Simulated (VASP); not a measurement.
# LiTlBr2 (alpha-NaFeO2 type (invented)) in VASP: further runs

LiTlBr2 (alpha-NaFeO2 type (invented)) is run at these levels: PBE; tasks: relaxation of the atoms, single point.

All numbers are computed with VASP 6.6.1; they aren't measurements. Logs are shortened: lines on timing, memory, paths and dates and some standing lists are left out, and cuts for length are marked.

## (1) The cell of the first run

It takes space group C2/m (No. 12, monoclinic). Conventional cell: a = 7.315 Å, b = 4.245 Å, c = 7.884 Å, α = 90.00°, β = 108.02°, γ = 90.00°. Within 3.8 Å of Li (site symmetry 2/m) lie 6 Br at 2.86 Å. Tl (site symmetry 2/m) has 6 Br at 3.33 Å and 6 Tl at 4.23 to 4.24 Å and 6 Li at 4.47 to 4.48 Å within 4.5 Å. Br (site symmetry m) has 3 Li at 2.86 Å and 3 Tl at 3.33 Å and 3 Br at 3.84 to 3.85 Å within 3.9 Å.

## (2) Relaxation of the atoms, PBE (strain xx of +0.005)

Contents of INCAR:

```
PREC     = Accurate       # precision mode
ENCUT    = 520            # plane-wave cutoff, eV
EDIFF    = 1E-6           # SCF threshold, eV
ISMEAR   = 0              # smearing method
SIGMA    = 0.01           # smearing width, eV
LREAL    = F              # projectors in reciprocal space
LASPH    = T              # aspherical terms in the spheres
NELM     = 80             # most SCF steps
ALGO     = Normal         # electronic algorithm
ISIF     = 2              # what is computed and relaxed
LWAVE    = F              # write WAVECAR
LCHARG   = F              # write CHGCAR
GGA      = PE             # functional
IBRION   = 2              # ionic algorithm
NSW      = 50             # ionic steps
EDIFFG   = -0.002         # ionic threshold
KPAR     = 4
```

Contents of KPOINTS:

```
regular mesh
0
Gamma
  6 6 6
```

Contents of POSCAR:

```
LiTlBr2
1.0
    2.1222740170      1.2191994777      7.4977603835
   -2.1222740170      1.2191994777      7.4977603835
    0.0000000000     -2.4383989553      7.4977603836
Li Tl Br
1 1 2
Direct
    1.0000000000      0.0000000000      0.0000000000
    0.5000000000      0.5000000000      0.5000000000
    0.2672834108      0.2672834108      0.2672834108
    0.7327165892      0.7327165892      0.7327165892
```

Potentials or basis: VASP PAW PBE potentials, release 64 (Li_sv, Tl_d, Br).

The run is started by

```
> cat potpaw_PBE.64/Li_sv/POTCAR potpaw_PBE.64/Tl_d/POTCAR potpaw_PBE.64/Br/POTCAR > POTCAR
> mpirun -np 4 vasp_std > vasp.out
```

OUTCAR:

```text
PREC = Accurate
   ENCUT = 520
   EDIFF = 1E-6
   ISMEAR = 0
   LREAL = F
   LASPH = T
   NELM = 80
   ISIF = 2
   GGA = PE
   IBRION = 2
   NSW = 50
   EDIFFG = -0.002

 ion  position               nearest neighbor table
   1  0.000  0.000  0.000-
   2  0.500  0.500  0.500-   3 3.33   4 3.33   3 3.33   3 3.33   4 3.33   4 3.33
   3  0.267  0.267  0.267-   2 3.33   2 3.33   2 3.33
   4  0.733  0.733  0.733-   2 3.33   2 3.33   2 3.33

  LATTYP: Found a base centered monoclinic cell.
 ALAT       =     7.3151968660
 B/A-ratio  =     0.5802370205
 C/A-ratio  =     1.0777974969
 COS(beta)  =    -0.3092726920

  Lattice vectors:

 A1 = (   2.1222740170,   3.6575984330,  -0.0000000001)
 A2 = (  -2.1222740170,   3.6575984330,  -0.0000000001)
 A3 = (   0.0000000000,  -2.4383989553,   7.4977603836)

Analysis of symmetry for initial positions (statically):
=====================================================================
 Subroutine PRICEL returns:
 Original cell was already a primitive cell.

 Routine SETGRP: Setting up the symmetry group for a
 base centered monoclinic supercell.

 Subroutine GETGRP returns: Found  4 space group operations
 (whereof  4 operations were pure point group operations)
 out of a pool of  4 trial point group operations.

The static configuration has the point symmetry C_2h.

Analysis of symmetry for dynamics (positions and initial velocities):
=====================================================================
 Subroutine PRICEL returns:
 Original cell was already a primitive cell.

 Routine SETGRP: Setting up the symmetry group for a
 base centered monoclinic supercell.

 Subroutine GETGRP returns: Found  4 space group operations
 (whereof  4 operations were pure point group operations)
 out of a pool of  4 trial point group operations.

The dynamic configuration has the point symmetry C_2h.

 Subroutine INISYM returns: Found  4 space group operations
 (whereof  4 operations are pure point group operations),
 and found     1 'primitive' translations

----------------------------------------------------------------------------------------

                                     Primitive cell

  volume of cell :     116.4016

  direct lattice vectors                    reciprocal lattice vectors
     2.122274017  1.219199478  7.497760384     0.235596344  0.136701721  0.044457720
    -2.122274017  1.219199478  7.497760384    -0.235596344  0.136701721  0.044457720
     0.000000000 -2.438398955  7.497760384     0.000000000 -0.273403442  0.044457720

  length of vectors
     7.887135420  7.887135420  7.884300872     0.275988201  0.275988201  0.276994460

  position of ions in fractional coordinates (direct lattice)
     0.000000000  0.000000000  0.000000000
     0.500000000  0.500000000  0.500000000
     0.267283411  0.267283411  0.267283411
     0.732716589  0.732716589  0.732716589

  ion indices of the primitive-cell ions
   primitive index   ion index
                 1           1
                 2           2
                 3           3
                 4           4

----------------------------------------------------------------------------------------

 KPOINTS: regular mesh

Automatic generation of k-mesh.
 Grid dimensions read from file:
 generate k-points for:    6    6    6

 Generating k-lattice:

  Cartesian coordinates                     Fractional coordinates (reciprocal lattice)
     0.039266057  0.022783620  0.007409620     0.166666667  0.000000000 -0.000000000
    -0.039266057  0.022783620  0.007409620     0.000000000  0.166666667 -0.000000000
     0.000000000 -0.045567240  0.007409620    -0.000000000 -0.000000000  0.166666667

  Length of vectors
     0.045998033  0.045998033  0.046165743

  Shift w.r.t. Gamma in fractional coordinates (k-lattice)
     0.000000000  0.000000000  0.000000000

 Subroutine IBZKPT returns following result:
 ===========================================

 Found     68 irreducible k-points:

 Following reciprocal coordinates:
            Coordinates               Weight
[... 40 lines left out ...]
   ISMEAR =     0;   SIGMA  =   0.01  broadening in eV -4-tet -1-fermi 0-gaus
   EFERMI_NEDOS =   21; number of points for ismear=-14 and -15
   IALGO  =     38    algorithm
   IMIX   =      4    mixing-type and parameters
     AMIX     =   0.40;   BMIX     =  1.00
     AMIX_MAG =   1.60;   BMIX_MAG =  1.00
  volume/ion in A,a.u.               =      29.10       196.38
  Fermi-wavevector in a.u.,A,eV,Ry     =   1.041827  1.968767 14.767809  1.085403
  Thomas-Fermi vector in A             =   2.176465
   LORBIT       =      0    0 simple, 1 ext, 2 COOP (PROOUT), +10 PAW based schemes
   GGA     = PE    functional components
   LHFCALC =     F    Hartree Fock is set to
   AEXX    =    0.0000 exact exchange contribution
   IVDW    =     0    specifies the selected vdW correction
   LEPSILON=     F    determine dielectric tensor
   LRPA    =     F    only Hartree local field effects (RPA)
 conjugate gradient relaxation of ions
 non-spin polarized calculation
 Gauss-broadening in eV      SIGMA  =   0.01
  energy-cutoff  :      520.00
  volume of cell :      116.40
 maximum number of plane-waves:      3154
 NGX is ok and might be reduce to    60
   NGX = 29   NGY = 29   NGZ = 29

--------------------------------------- Ionic step        1  -------------------------------------------

 number of electron      30.0000005 magnetization

 Free energy of the ion-electron system (eV)
  ---------------------------------------------------
  ext. energy  EPLUGINS =         0.00000000
  ---------------------------------------------------
  free energy    TOTEN  =       -12.09471347 eV

  energy without entropy =      -12.09471347  energy(sigma->0) =      -12.09471347

------------------------ aborting loop because EDIFF is reached ----------------------------------------

  FORCE on cell =-STRESS in cart. coord.  units (eV):
  Direction    XX          YY          ZZ          XY          YZ          ZX
  --------------------------------------------------------------------------------------
  -------------------------------------------------------------------------------------
  Total       -0.1207473     -0.0600814     -0.0804841      0.0000000     -0.0068128      0.0000000
  in kB       -1.6619918     -0.8269730     -1.1078002      0.0000000     -0.0937728      0.0000000
  external PRESSURE =      -1.1989216 kB  Pullay stress =       0.0000000 kB
[... 213 lines left out ...]
  energy  without entropy=      -12.0947563344  energy(sigma->0) =      -12.09475633

--------------------------------------- Ionic step        7  -------------------------------------------

 number of electron      30.0000005 magnetization

 Free energy of the ion-electron system (eV)
  ---------------------------------------------------
  ext. energy  EPLUGINS =         0.00000000
  ---------------------------------------------------
  free energy    TOTEN  =       -12.09476128 eV

  energy without entropy =      -12.09476128  energy(sigma->0) =      -12.09476128

 E-fermi :   1.3971     XC(G=0):  -8.2184

 val. band max:        1.2951342237   @ k =   0.5000   0.5000   0.5000
 cond. band min:       3.5217863220   @ k =   0.5000   0.5000   0.0000
 fundamental gap:      2.2266520982
 Fermi energy:         1.3970661717

 k-point     1 :       0.0000    0.0000    0.0000
  band No.  band energies     occupation
      1     -44.1823      2.00000
      2     -12.6269      2.00000
      3     -12.3113      2.00000
      4      -8.9039      2.00000
      5      -8.9013      2.00000
      6      -8.8379      2.00000
[... 11 lines left out ...]
     18       7.0204      0.00000
     19       7.0351      0.00000
[... 489 lines left out ...]
      3     -12.2645      2.00000
      4      -8.9126      2.00000
      5      -8.8367      2.00000
      6      -8.8111      2.00000
[... 11 lines left out ...]
     18       6.6497      0.00000
     19       7.6182      0.00000

 [... further k-points ...]

------------------------ aborting loop because EDIFF is reached ----------------------------------------

  FORCE on cell =-STRESS in cart. coord.  units (eV):
  Direction    XX          YY          ZZ          XY          YZ          ZX
  --------------------------------------------------------------------------------------
  -------------------------------------------------------------------------------------
  Total       -0.1049592     -0.0734123     -0.0796512      0.0000000     -0.0007717      0.0000000
  in kB       -1.4446816     -1.0104629     -1.0963358      0.0000000     -0.0106216      0.0000000
  external PRESSURE =      -1.1838268 kB  Pullay stress =       0.0000000 kB
[... 19 lines left out ...]
  FREE ENERGIE OF THE ION-ELECTRON SYSTEM (eV)
  ---------------------------------------------------
  free  energy   TOTEN  =       -12.0947612824 eV

  energy  without entropy=      -12.0947612824  energy(sigma->0) =      -12.09476128

 reached required accuracy - stopping structural energy minimisation
```

Wall time 3.4 min (4 MPI ranks of Intel Xeon 6975P-C (Granite Rapids), shared host); peak memory 0.65 GiB.

Results:

* Free energy: -12.0948 eV
* Energy gained by relaxing: 0.0 meV/atom
* Ionic steps: 7
* Band gap on the k mesh: 2.23 eV (least direct gap 3.00 eV)

Final structure:
```xyz
4
Lattice="2.1223 1.2192 7.4978 -2.1223 1.2192 7.4978 0.0000 -2.4384 7.4978" Properties=species:S:1:pos:R:3 pbc="T T T"
Li    0.0000    0.0000    0.0000
Tl    0.0000    0.0000   11.2466
Br    0.0000   -0.0061    6.0111
Br    0.0000    0.0061   16.4821
```

Levels at points of the mesh, in eV from the valence-band top:
```csv
k point,band 13,band 14,band 15,band 16,band 17,band 18
"(0.00, 0.00, 0.00)",-1.24,-1.12,-1.12,3.60,5.69,5.73
"(0.50, 0.00, 0.00)",-1.75,-1.41,-0.83,3.04,4.19,5.25
"(0.50, 0.50, 0.00)",-1.78,-1.26,-1.19,2.23,4.71,4.86
"(0.00, 0.00, 0.50)",-1.77,-1.43,-0.84,3.02,4.18,5.21
"(0.50, 0.00, 0.50)",-1.77,-1.26,-1.18,2.24,4.73,4.90
"(0.50, 0.50, 0.50)",-1.06,-1.06,0.00,3.00,5.41,6.01
```

Caveat: the cell differs from its parent crystal (strain xx of +0.005); the cutoff is under 1.25 times the usual one of these potentials, so pressure, stress and relaxed cells hold a basis-set (Pulay) error; spin-orbit coupling is left out, which moves the levels of the heavy elements. A k mesh can miss the band edges.

## (3) Single point, PBE (strain zz of +0.005, then relaxed in part)

Edit INCAR of step 2 so:

```diff
@@ -7,3 +7,3 @@
 LASPH    = T              # aspherical terms in the spheres
-NELM     = 80             # most SCF steps
+NELM     = 100            # most SCF steps
 ALGO     = Normal         # electronic algorithm
@@ -13,5 +13,2 @@
 GGA      = PE             # functional
-IBRION   = 2              # ionic algorithm
-NSW      = 50             # ionic steps
-EDIFFG   = -0.002         # ionic threshold
-KPAR     = 4
+NBANDS   = 23             # bands
```

KPOINTS is that of step 2.

Contents of POSCAR:

```
LiTlBr2
1.0
    2.1117154398      1.2191994777      7.5352491855
   -2.1117154398      1.2191994777      7.5352491855
    0.0000000000     -2.4383989553      7.5352491855
Li Tl Br
1 1 2
Direct
    1.0000000000      0.0000000000      0.0000000000
    0.5000000000      0.5000000000      0.5000000000
    0.2672175309      0.2672175309      0.2672175309
    0.7327824691      0.7327824691      0.7327824691
```

Potentials or basis: VASP PAW PBE potentials, release 64 (Li_sv, Tl_d, Br).

The run is started by

```
> cat potpaw_PBE.64/Li_sv/POTCAR potpaw_PBE.64/Tl_d/POTCAR potpaw_PBE.64/Br/POTCAR > POTCAR
> mpirun -np 1 vasp_std > vasp.out
```

Wall time 3 min (1 thread of Intel Xeon Platinum 8559C (Emerald Rapids), shared host); peak memory 0.5 GiB.

Results (log left out):

* Free energy: -12.0946 eV
* Band gap on the k mesh: 2.22 eV (least direct gap 3.02 eV)

Levels at points of the mesh, in eV from the valence-band top:
| k point | band 12 | band 13 | band 14 | band 15 | band 16 | band 17 | band 18 | band 19 |
| --- | --- | --- | --- | --- | --- | --- | --- | --- |
| (0.00, 0.00, 0.00) | -1.22 | -1.22 | -1.09 | -1.09 | 3.63 | 5.75 | 5.76 | 5.76 |
| (0.50, 0.00, 0.00) | -2.09 | -1.72 | -1.39 | -0.84 | 3.00 | 4.20 | 5.25 | 5.93 |
| (0.50, 0.50, 0.00) | -1.90 | -1.77 | -1.25 | -1.16 | 2.22 | 4.73 | 4.90 | 6.05 |
| (0.50, 0.50, 0.50) | -1.28 | -1.03 | -1.03 | 0.00 | 3.02 | 5.43 | 6.07 | 6.07 |

Caveat: the cell differs from its parent crystal (strain zz of +0.005, then relaxed in part); the cutoff is under 1.25 times the usual one of these potentials, so pressure, stress and relaxed cells hold a basis-set (Pulay) error; spin-orbit coupling is left out, which moves the levels of the heavy elements. A k mesh can miss the band edges.

## (4) Single point, PBE (strain hydro of +0.005, then relaxed in part)

Contents of INCAR:

```
SYSTEM = LiTlBr2
PREC = Accurate ; ENCUT = 520
EDIFF = 1E-6 ; ISMEAR = 0
SIGMA = 0.01 ; LREAL = .FALSE.
LASPH = .TRUE. ; NELM = 60
ALGO = Normal ; ISIF = 2
LWAVE = .FALSE. ; LCHARG = .FALSE.
GGA = PE ; NBANDS = 23
```

Contents of KPOINTS:

```
Automatic mesh
0
G
  6 6 6
  0 0 0
```

Contents of POSCAR:

```
LiTlBr2
1.0
    2.1222740170      1.2252954750      7.5352491855
   -2.1222740170      1.2252954750      7.5352491855
    0.0000000000     -2.4505909500      7.5352491855
Li Tl Br
1 1 2
Direct
    1.0000000000      0.0000000000      0.0000000000
    0.5000000000      0.5000000000      0.5000000000
    0.2671065005      0.2671065005      0.2671065005
    0.7328934995      0.7328934995      0.7328934995
```

The run is started by

```
> cat potpaw_PBE.64/Li_sv/POTCAR potpaw_PBE.64/Tl_d/POTCAR potpaw_PBE.64/Br/POTCAR > POTCAR
> mpirun -np 1 vasp_std > vasp.out
```

It took 2.9 min on 1 thread of Intel Xeon Platinum 8559C (Emerald Rapids), shared host; peak memory 0.51 GiB.

It converged, with:

| Property | Result |
| --- | --- |
| Free energy | -12.0934 eV |
| Band gap on the k mesh | 2.26 eV (least direct gap 3.01 eV) |

Levels at points of the mesh, in eV from the valence-band top:
| k point | band 12 | band 13 | band 14 | band 15 | band 16 | band 17 | band 18 | band 19 |
| --- | --- | --- | --- | --- | --- | --- | --- | --- |
| (0.00, 0.00, 0.00) | -1.21 | -1.21 | -1.08 | -1.08 | 3.61 | 5.72 | 5.72 | 5.72 |
| (0.50, 0.00, 0.00) | -2.05 | -1.70 | -1.37 | -0.82 | 3.04 | 4.20 | 5.24 | 5.94 |
| (0.50, 0.50, 0.00) | -1.88 | -1.74 | -1.23 | -1.15 | 2.26 | 4.73 | 4.90 | 6.05 |
| (0.50, 0.50, 0.50) | -1.27 | -1.02 | -1.02 | 0.00 | 3.01 | 5.44 | 6.02 | 6.02 |

Caveat: the cell differs from its parent crystal (strain hydro of +0.005, then relaxed in part); the cutoff is under 1.25 times the usual one of these potentials, so pressure, stress and relaxed cells hold a basis-set (Pulay) error; spin-orbit coupling is left out, which moves the levels of the heavy elements. A k mesh can miss the band edges.

## (5) Relaxation of the atoms, PBE (strain hydro of +0.005)

Contents of INCAR:

```
SYSTEM = LiTlBr2
ALGO = Normal ; EDIFF = 1E-6
EDIFFG = -0.002 ; ENCUT = 520
GGA = PE ; IBRION = 2
ISIF = 2 ; ISMEAR = 0
LASPH = .TRUE. ; LCHARG = .FALSE.
LREAL = .FALSE. ; LWAVE = .FALSE.
NELM = 80 ; NSW = 50
PREC = Accurate ; SIGMA = 0.01
```

Contents of KPOINTS:

```
k-points
0
G
  6 6 6
  0 0 0
```

Edit POSCAR of step 4 so:

```diff
@@ -10,3 +10,3 @@
     0.5000000000      0.5000000000      0.5000000000
-    0.2671065005      0.2671065005      0.2671065005
-    0.7328934995      0.7328934995      0.7328934995
+    0.2672834108      0.2672834108      0.2672834108
+    0.7327165892      0.7327165892      0.7327165892
```

The run is started by

```
> cat potpaw_PBE.64/Li_sv/POTCAR potpaw_PBE.64/Tl_d/POTCAR potpaw_PBE.64/Br/POTCAR > POTCAR
> mpirun -np 1 vasp_std > vasp.out
```

It took 6.7 min on 1 thread of Intel Xeon Platinum 8559C (Emerald Rapids), shared host; peak memory 0.58 GiB.

The run converged. Its results:

- Free energy: -12.0934 eV
- Energy gained by relaxing: 0.0 meV/atom
- Ionic steps: 5
- Band gap on the k mesh: 2.26 eV (least direct gap 3.01 eV)

Final structure:
```
Li Tl Br
1.0
     2.12227    1.22530    7.53525
    -2.12227    1.22530    7.53525
     0.00000   -2.45059    7.53525
Li Tl Br
1 1 2
Direct
  0.00000 0.00000 0.00000
  0.50000 0.50000 0.50000
  0.26710 0.26710 0.26710
  0.73290 0.73290 0.73290
```

Levels at points of the mesh, in eV from the valence-band top:
```tsv
k point	band 12	band 13	band 14	band 15	band 16	band 17	band 18	band 19
(0.00, 0.00, 0.00)	-1.21	-1.21	-1.08	-1.08	3.61	5.72	5.72	5.72
(0.50, 0.00, 0.00)	-2.05	-1.70	-1.37	-0.82	3.04	4.20	5.24	5.94
(0.50, 0.50, 0.00)	-1.88	-1.74	-1.23	-1.15	2.26	4.73	4.90	6.05
(0.50, 0.50, 0.50)	-1.27	-1.02	-1.02	0.00	3.01	5.44	6.02	6.02
```

Caveat: the cell differs from its parent crystal (strain hydro of +0.005); the cutoff is under 1.25 times the usual one of these potentials, so pressure, stress and relaxed cells hold a basis-set (Pulay) error; spin-orbit coupling is left out, which moves the levels of the heavy elements. A k mesh can miss the band edges.

## (6) The runs side by side

| task | cell | gap on the mesh (eV) |
| --- | --- | --- |
| relaxation of the atoms | atoms relaxed from a = 7.887, b = 7.887, c = 7.884 Å, angles 31.1, 31.1, 31.2°, 4 atoms, atomic positions A | 2.23 |
| single point | a = 7.920 Å, angles 30.9°, 4 atoms, atomic positions B | 2.22 |
| single point | a = 7.924 Å, angles 31.1°, 4 atoms, atomic positions C | 2.26 |
| relaxation of the atoms | atoms relaxed from a = 7.924 Å, angles 31.1°, 4 atoms, atomic positions A | 2.26 |

Alike in all rows: level PBE; potentials or basis VASP PAW PBE potentials, release 64 (Li_sv, Tl_d, Br); no spin polarisation; k mesh 6 × 6 × 6; cutoff (eV) 520; smearing gaussian 0.01 eV.

Caveats: the cutoff is under 1.25 times the usual one of these potentials, so pressure, stress and relaxed cells hold a basis-set (Pulay) error; spin-orbit coupling is left out, which moves the levels of the heavy elements.

Total energies depend on the potentials used, so only differences within one code and one set of settings carry meaning.
